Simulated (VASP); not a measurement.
Input:

```
Ga2AsSb
1.0
    0.00000     2.94558     2.94558
    2.94558     0.00000     2.94558
   11.78391    11.78391    -0.00159
Ga Sb As
4 2 2
Cartesian
 11.66400  11.66400   0.11832
  2.93963   2.93963   0.00595
  8.95476   8.95476   5.77315
 11.78643  11.78643   5.88706
  1.42242   1.42242   1.52316
  4.47911   4.47911   1.41205
  7.41960   7.41960   1.41714
 10.25242  10.25242   1.52991
```

Level of theory: PBEsol GGA, VASP's PBE PAW potentials (set 64) (plane waves; VASP 6.6.1). Run with 400 eV cut-off, 10×10×3 Γ-centred mesh, tetrahedra with Blöchl corrections, potentials Ga_d Sb As.

The cores are frozen, which limits the accuracy of field gradients.

Question: Give the principal components of the electric field gradient (V/Å²) and the asymmetry η at each nucleus.

Answer: 
```csv
atom,Vxx,Vyy,Vzz,η
Ga1,0.3,0.3,-0.6,0.02
Ga2,-5.9,-5.9,11.8,0.00
Ga3,2.0,2.0,-3.9,0.00
Ga4,7.3,7.3,-14.6,0.00
Sb5,-27.9,-27.9,55.7,0.00
Sb6,-19.6,-19.6,39.2,0.00
As7,20.7,20.7,-41.4,0.00
As8,14.2,14.2,-28.4,0.00
```

The structure was generated: Ga4As2Sb2 was put into an ordered model structure (R3m), which need not be its known phase. It was relaxed first. Every atom lies on a threefold axis, so η is zero by symmetry; the 0.02 at Ga1 is numerical noise on a small gradient.
